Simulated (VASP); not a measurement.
# Au (I4/mmm) in VASP: notebook

Au is run at these levels: PBEsol; tasks: single point.

Program: VASP 6.6.1. These are calculated values, not measurements. Logs are shortened: lines on timing, memory, paths and dates and some standing lists are left out, and cuts for length are marked.

### Step 1. The cell of the first run

The structure is tetragonal, space group I4/mmm (No. 139). Conventional cell: a = 2.873 Å, b = 2.873 Å, c = 4.124 Å, α = 90.00°, β = 90.00°, γ = 90.00°. Au (site symmetry 4/mmm) has 12 Au at 2.87 to 2.89 Å within 3.8 Å.

### Step 2. Single point, PBEsol

File INCAR:

```
SYSTEM = Au
ALGO = Normal
EDIFF = 1E-6
ENCUT = 520
GGA = PS
ISIF = 2
ISMEAR = -1
LASPH = .TRUE.
LCHARG = .FALSE.
LREAL = .FALSE.
LWAVE = .FALSE.
NBANDS = 18
NELM = 80
PREC = Accurate
SIGMA = 0.05
```

File KPOINTS:

```
k-points
0
G
  15 15 11
  0 0 0
```

File POSCAR:

```
Au
1.0
    2.8730265198      0.0000000000      0.0000000000
    0.0000000000      2.8730265198      0.0000000000
    0.0000000000      0.0000000000      4.1243117700
Au
2
Direct
    0.0000000000      0.0000000000      0.0000000000
    0.5000000000      0.5000000000      0.5000000000
```

Potentials or basis: VASP PAW PBE potentials, release 64 (Au).

The run is started by

```sh
cat potpaw_PBE.64/Au/POTCAR > POTCAR
mpirun -np 1 vasp_std > vasp.out
```

OUTCAR:

```text
SYSTEM = Au
   EDIFF = 1E-6
   ENCUT = 520
   GGA = PS
   ISIF = 2
   ISMEAR = -1
   LASPH = .TRUE.
   LREAL = .FALSE.
   NELM = 80
   PREC = Accurate

 ion  position               nearest neighbor table
   1  0.000  0.000  0.000-   2 2.89   2 2.89   2 2.89   2 2.89   2 2.89   2 2.89   2 2.89   2 2.89

   2  0.500  0.500  0.500-   1 2.89   1 2.89   1 2.89   1 2.89   1 2.89   1 2.89   1 2.89   1 2.89

  LATTYP: Found a simple tetragonal cell.
 ALAT       =     2.8730265198
 C/A-ratio  =     1.4355286112

  Lattice vectors:

 A1 = (   2.8730265198,   0.0000000000,   0.0000000000)
 A2 = (   0.0000000000,   2.8730265198,   0.0000000000)
 A3 = (   0.0000000000,   0.0000000000,   4.1243117700)

Analysis of symmetry for initial positions (statically):
=====================================================================
 Subroutine PRICEL returns following result:

  LATTYP: Found a body centered tetragonal cell.
 ALAT       =     2.8730265198
 C/A-ratio  =     1.4355286112

  Lattice vectors:

 A1 = (   1.4365132599,  -1.4365132599,  -2.0621558850)
 A2 = (  -1.4365132599,   1.4365132599,  -2.0621558850)
 A3 = (   1.4365132599,   1.4365132599,   2.0621558850)

   2 primitive cells build up your supercell.

 Routine SETGRP: Setting up the symmetry group for a
 simple tetragonal supercell.

 Subroutine GETGRP returns: Found 16 space group operations
 (whereof 16 operations were pure point group operations)
 out of a pool of 16 trial point group operations.

The static configuration has the point symmetry D_4h.

Analysis of symmetry for dynamics (positions and initial velocities):
=====================================================================
 Subroutine PRICEL returns following result:

  LATTYP: Found a body centered tetragonal cell.
 ALAT       =     2.8730265198
 C/A-ratio  =     1.4355286112

  Lattice vectors:

 A1 = (   1.4365132599,  -1.4365132599,  -2.0621558850)
 A2 = (  -1.4365132599,   1.4365132599,  -2.0621558850)
 A3 = (   1.4365132599,   1.4365132599,   2.0621558850)

   2 primitive cells build up your supercell.

 Routine SETGRP: Setting up the symmetry group for a
 simple tetragonal supercell.

 Subroutine GETGRP returns: Found 16 space group operations
 (whereof 16 operations were pure point group operations)
 out of a pool of 16 trial point group operations.

The dynamic configuration has the point symmetry D_4h.

 Subroutine INISYM returns: Found 16 space group operations
 (whereof 16 operations are pure point group operations),
 and found     2 'primitive' translations

----------------------------------------------------------------------------------------

                                     Primitive cell

  volume of cell :      17.0216

  direct lattice vectors                    reciprocal lattice vectors
     1.436513260 -1.436513260 -2.062155885     0.348065008  0.000000000 -0.242464696
    -1.436513260  1.436513260 -2.062155885    -0.000000000  0.348065008 -0.242464696
     1.436513260  1.436513260  2.062155885     0.348065008  0.348065008  0.000000000

  length of vectors
     2.894758640  2.894758640  2.894758640     0.424191441  0.424191441  0.492238256

  position of ions in fractional coordinates (direct lattice)
     0.000000000  0.000000000  0.000000000

  ion indices of the primitive-cell ions
   primitive index   ion index
                 1           1

----------------------------------------------------------------------------------------

 KPOINTS: k-points

Automatic generation of k-mesh.
 Grid dimensions read from file:
 generate k-points for:   15   15   11

 Generating k-lattice:

  Cartesian coordinates                     Fractional coordinates (reciprocal lattice)
     0.023204334  0.000000000  0.000000000     0.066666667  0.000000000  0.000000000
     0.000000000  0.023204334  0.000000000     0.000000000  0.066666667  0.000000000
     0.000000000  0.000000000  0.022042245     0.000000000  0.000000000  0.090909091

  Length of vectors
     0.023204334  0.023204334  0.022042245

  Shift w.r.t. Gamma in fractional coordinates (k-lattice)
     0.000000000  0.000000000  0.000000000

 Subroutine IBZKPT returns following result:
 ===========================================

 Found    216 irreducible k-points:

 Following reciprocal coordinates:
            Coordinates               Weight
  0.000000  0.000000  0.000000      1.000000
  0.066667  0.000000  0.000000      4.000000
  0.133333  0.000000  0.000000      4.000000
  0.200000  0.000000  0.000000      4.000000
  0.266667  0.000000  0.000000      4.000000
  0.333333  0.000000  0.000000      4.000000
[... 16 lines left out ...]
  0.266667  0.200000  0.000000      8.000000
  0.333333  0.200000  0.000000      8.000000
 [... further k-points ...]
   k-points           NKPTS =    216   k-points in BZ     NKDIM =    216   number of bands    NBANDS=     18
   number of dos      NEDOS =    301   number of ions     NIONS =      2
   total plane-waves  NPLWV =  18432
   dimension x,y,z NGX =    24 NGY =   24 NGZ =   32
   dimension x,y,z NGXF=    48 NGYF=   48 NGZF=   64
   ions per type =               2
   NGX,Y,Z   is equivalent  to a cutoff of  13.89, 13.89, 12.90 a.u.
   NGXF,Y,Z  is equivalent  to a cutoff of  27.77, 27.77, 25.80 a.u.
 SYSTEM =  Au
   PREC   = accura    normal or accurate (medium, high low for compatibility)
   ISTART =      0    job   : 0-new  1-cont  2-samecut
   ICHARG =      2    charge: 1-file 2-atom 10-const
   ISPIN  =      1    spin polarized calculation?
   LNONCOLLINEAR =      F non collinear calculations
   LSORBIT =      F    spin-orbit coupling
   LASPH  =      T    aspherical Exc in radial PAW
   ENCUT  =  520.0 eV  38.22 Ry    6.18 a.u.   5.34  5.34  7.67*2*pi/ulx,y,z
   NELM   =     80;   NELMIN=  2; NELMDL= -5     # of ELM steps
   EDIFF  = 0.1E-05   stopping-criterion for ELM
   LREAL  =      F    real-space projection
   EDIFFG = 0.1E-04   stopping-criterion for IOM
   NSW    =      0    number of steps for IOM
   IBRION =     -1    ionic relax: 0-MD 1-quasi-New 2-CG
   NFREE  =      0    steps in history (QN), initial steepest desc. (CG)
   ISIF   =      2    stress and relaxation
   ISYM   =      2    0-nonsym 1-usesym 2-fastsym
   POTIM  = 0.5000    time-step for ionic-motion
   TEBEG  =    0.0;   TEEND  =   0.0 temperature during run
   PSTRESS=    0.0 pullay stress
   NELECT =      22.0000    total number of electrons
   NUPDOWN=      -1.0000    fix difference up-down
   EMIN   =  10.00;   EMAX   =-10.00  energy-range for DOS
   EFERMI =   0.00;   METHOD = LEGACY
   ISMEAR =    -1;   SIGMA  =   0.05  broadening in eV -4-tet -1-fermi 0-gaus
   EFERMI_NEDOS =   21; number of points for ismear=-14 and -15
   IALGO  =     38    algorithm
   IMIX   =      4    mixing-type and parameters
     AMIX     =   0.40;   BMIX     =  1.00
     AMIX_MAG =   1.60;   BMIX_MAG =  1.00
  volume/ion in A,a.u.               =      17.02       114.87
  Fermi-wavevector in a.u.,A,eV,Ry     =   1.415377  2.674675 27.256444  2.003292
  Thomas-Fermi vector in A             =   2.536822
   LORBIT       =      0    0 simple, 1 ext, 2 COOP (PROOUT), +10 PAW based schemes
   GGA     = PS    functional components
   LHFCALC =     F    Hartree Fock is set to
   AEXX    =    0.0000 exact exchange contribution
   IVDW    =     0    specifies the selected vdW correction
   LEPSILON=     F    determine dielectric tensor
   LRPA    =     F    only Hartree local field effects (RPA)
 non-spin polarized calculation
  energy-cutoff  :      520.00
  volume of cell :       34.04
 maximum number of plane-waves:       935
 NGX is ok and might be reduce to    24
   NGX = 11   NGY = 11   NGZ = 15

 number of electron      22.0000001 magnetization

 Free energy of the ion-electron system (eV)
  ---------------------------------------------------
  ext. energy  EPLUGINS =         0.00000000
  ---------------------------------------------------
  free energy    TOTEN  =        -7.85189157 eV

  energy without entropy =       -7.84723969  energy(sigma->0) =       -7.84956563

 E-fermi :   9.3705     XC(G=0): -12.8921

 val. band max:        9.3584823658   @ k =   0.4667   0.4000   0.0000
 cond. band min:       9.3853609472   @ k =   0.4667   0.2667   0.1818
 fundamental gap:      0.0268785814
 Fermi energy:         9.3704645442

 k-point     1 :       0.0000    0.0000    0.0000
  band No.  band energies     occupation
      1      -0.6355      2.00000
      2       2.1967      2.00000
      3       2.5307      2.00000
      4       4.5208      2.00000
      5       4.6567      2.00000
      6       4.6567      2.00000
[... 10 lines left out ...]
     17      26.6294      0.00000
     18      27.6632      0.00000

 k-point     2 :       0.0667    0.0000    0.0000
  band No.  band energies     occupation
      1      -0.5306      2.00000
      2       2.2658      2.00000
      3       2.5911      2.00000
      4       4.5684      2.00000
      5       4.6137      2.00000
      6       4.6888      2.00000
[... 10 lines left out ...]
     17      27.0151      0.00000
     18      27.2385      0.00000

 k-point     3 :       0.1333    0.0000    0.0000
  band No.  band energies     occupation
      1      -0.2227      2.00000
      2       2.4360      2.00000
      3       2.7929      2.00000
      4       4.4960      2.00000
      5       4.6933      2.00000
      6       4.7841      2.00000
[... 10 lines left out ...]
     17      25.9071      0.00000
     18      27.4107      0.00000

 k-point     4 :       0.2000    0.0000    0.0000
  band No.  band energies     occupation
      1       0.2670      2.00000
      2       2.6441      2.00000
      3       3.1475      2.00000
      4       4.3332      2.00000
      5       4.8347      2.00000
      6       4.9388      2.00000
[... 375 lines left out ...]
      4       3.8315      2.00000
      5       4.7803      2.00000
      6       5.3678      2.00000
[... 10 lines left out ...]
     17      25.5087      0.00000
     18      25.5666      0.00000

 k-point    23 :       0.2667    0.2000    0.0000
  band No.  band energies     occupation
      1       1.6324      2.00000
      2       3.3380      2.00000
      3       3.6223      2.00000
      4       3.9281      2.00000
      5       4.3185      2.00000
      6       5.1837      2.00000
[... 10 lines left out ...]
     17      24.2384      0.00000
     18      25.8738      0.00000

 k-point    24 :       0.3333    0.2000    0.0000
  band No.  band energies     occupation
      1       2.1796      2.00000
      2       3.4312      2.00000
      3       3.4554      2.00000
      4       3.9267      2.00000
      5       4.1927      2.00000
      6       4.9841      2.00000
[... 10 lines left out ...]
     17      22.9011      0.00000
     18      24.9975      0.00000

 [... further k-points ...]

------------------------ aborting loop because EDIFF is reached ----------------------------------------

  FORCE on cell =-STRESS in cart. coord.  units (eV):
  Direction    XX          YY          ZZ          XY          YZ          ZX
  --------------------------------------------------------------------------------------
  -------------------------------------------------------------------------------------
  Total       -0.0628495     -0.0628495     -0.1469755      0.0000000      0.0000000      0.0000000
  in kB       -2.9578878     -2.9578878     -6.9171129      0.0000000      0.0000000      0.0000000
  external PRESSURE =      -4.2776295 kB  Pullay stress =       0.0000000 kB

 VOLUME and BASIS-vectors are now :
 -----------------------------------------------------------------------------
  energy-cutoff  :      520.00
  volume of cell :       34.04
      direct lattice vectors                 reciprocal lattice vectors
     2.873026520  0.000000000  0.000000000     0.348065008  0.000000000  0.000000000
     0.000000000  2.873026520  0.000000000     0.000000000  0.348065008  0.000000000
     0.000000000  0.000000000  4.124311770     0.000000000  0.000000000  0.242464696

 POSITION                                       TOTAL-FORCE (eV/Angst)
 -----------------------------------------------------------------------------------
      0.00000      0.00000      0.00000        -0.000000     -0.000000     -0.000000
      1.43651      1.43651      2.06216         0.000000      0.000000      0.000000
 -----------------------------------------------------------------------------------
    total drift:                                0.000000      0.000000     -0.000000

  FREE ENERGIE OF THE ION-ELECTRON SYSTEM (eV)
  ---------------------------------------------------
  free  energy   TOTEN  =        -7.8518915739 eV

  energy  without entropy=       -7.8472396905  energy(sigma->0) =       -7.84956563
```

Run time: 2.1 min. Hardware: 1 thread of AMD EPYC 7R13, shared host; peak memory 0.2 GiB.

Results:

| Quantity | Value |
| --- | --- |
| Free energy | -7.8519 eV |
| Pressure | -0.4 GPa |
| Band gap on the k mesh | zero (bands 11 and 12 overlap by 6.70 eV) |

Stress tensor (GPa, compression positive):
```
-0.30  0.00  0.00
 0.00 -0.30  0.00
 0.00  0.00 -0.69
```

Levels at points of the mesh, in eV from the Fermi level:
```tsv
k point	band 9	band 10	band 11	band 12	band 13	band 14
(0.00, 0.00, 0.00)	-2.06	-1.71	-1.71	0.71	5.45	10.06
```

Caveat: the PAW data sets were made with another functional, which shifts forces and pressure a little; spin-orbit coupling is left out, which moves the levels of the heavy elements.

(Continued in part 2 of 2.)

The gap in the log of VASP goes by the Fermi energy; the results here count the filled bands.